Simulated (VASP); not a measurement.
A 63-atom supercell of BN (zinc blende) holds Si on the N site with a neighbouring B vacancy in charge state +0. It is relaxed twice in a fixed cell: without spin polarisation (closed shell, 0 μB), and spin-polarised with the total moment held at 2 μB. An open-shell singlet was not tried. Computed with PBE GGA, VASP's PBE PAW potentials (set 64) (plane waves; VASP 6.6.1). Run with PREC = Normal, LREAL = Auto, ISYM = 0, EDIFF = 1E-5, 400 eV cut-off, 1×1×1 Γ-centred mesh, Gaussian smearing of 0.050 eV, potentials B N Si.

The supercell is sampled at Γ alone, which is coarse: total energies, pressure and levels can be off, energies of defects by several tenths of an eV.

**Question.** Which of these two states lies lower, and by how much?

**Answer.** The state with 2 μB lies lower, by 0.26 eV.

The cell is a supercell with a defect, built from BN (zinc blende).
